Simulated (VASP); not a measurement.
A convergence study with VASP on KNbO3 (space group no. 221 when undisturbed): a few settings are varied, all else stays as given below, so the limit is that of these other settings. One atom is moved off its site, so that forces are finite.

```
CELL_PARAMETERS angstrom
      3.99990     0.00000     0.00000
      0.00000     3.99990     0.00000
      0.00000     0.00000     3.99990
ATOMIC_POSITIONS crystal
  K  0.00000 0.00000 0.01250
  Nb 0.50000 0.50000 0.50000
  O  0.50000 0.00000 0.50000
  O  0.00000 0.50000 0.50000
  O  0.50000 0.50000 0.00000
```

Method: PBEsol GGA, VASP's PBE PAW potentials (set 64) (plane waves; VASP). The last row used: 400 eV cut-off, 13×13×13 Γ-centred mesh shifted by (0.5, 0.5, 0.5), Fermi-Dirac smearing of 0.010 eV, potentials K_sv Nb_sv O.

| setting | E (eV/atom) | pressure (GPa) | largest force (eV/Å) | irreducible k-points |
|---|---|---|---|---|
| 2×2×2 mesh | -8.2759 | -7.63 | 0.171 | 1 |
| 3×3×3 mesh | -8.1716 | -6.99 | 0.182 | 6 |
| 4×4×4 mesh | -8.1532 | -6.82 | 0.183 | 6 |
| 5×5×5 mesh | -8.1479 | -6.89 | 0.183 | 18 |
| 6×6×6 mesh | -8.1476 | -6.83 | 0.183 | 18 |
| 7×7×7 mesh | -8.1480 | -6.79 | 0.183 | 40 |
| 8×8×8 mesh | -8.1476 | -6.81 | 0.183 | 40 |
| 9×9×9 mesh | -8.1476 | -6.81 | 0.183 | 75 |
| 10×10×10 mesh | -8.1474 | -6.83 | 0.183 | 75 |
| 11×11×11 mesh | -8.1475 | -6.82 | 0.183 | 126 |
| 12×12×12 mesh | -8.1477 | -6.81 | 0.183 | 126 |
| 13×13×13 mesh | -8.1475 | -6.82 | 0.183 | 196 |

Left out are rungs that failed or repeat a setting and relaxations that didn't move; long series are thinned to 24 rows.

The structure is a typed KNbO3 crystal (space group no. 221). The cell was not relaxed at this level, it is distorted from the ideal structure.
